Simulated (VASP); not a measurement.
Data:

```xyz
2
Lattice="2.9500 0.0000 0.0000 0.0000 2.9500 0.0000 0.0000 0.0000 2.9500" Properties=species:S:1:pos:R:3 pbc="T T T"
Zn     1.4556     1.4700     1.4314
Cu     0.0194     0.0050     0.0436
```

Level of theory: PBE GGA, VASP's PBE PAW potentials (set 64) (plane waves; VASP 6.6.1). Settings: 300 eV cut-off, 8×8×8 Γ-centred mesh, first-order Methfessel-Paxton smearing of 0.14 eV, potentials Zn Cu.

At this cut-off the stress carries a Pulay error, which pulls relaxed volumes low.

Q: Which forces act on the atoms, in eV/Å?

A: 
```csv
atom,Fx,Fy,Fz
Zn1,0.192,0.049,0.420
Cu2,-0.192,-0.049,-0.420
```

Q: Give the stress tensor in GPa (positive for a compressed cell).

A: 
```
1.52  0.04  0.38
0.04  1.62  0.10
0.38  0.10  1.13
```
The pressure is its mean diagonal, 1.42 GPa.

The structure is a typed CuZn crystal. The cell was not relaxed at this level, atoms are displaced from their ideal sites. The electron count is odd and the run is not spin-polarised, which forces a metal.
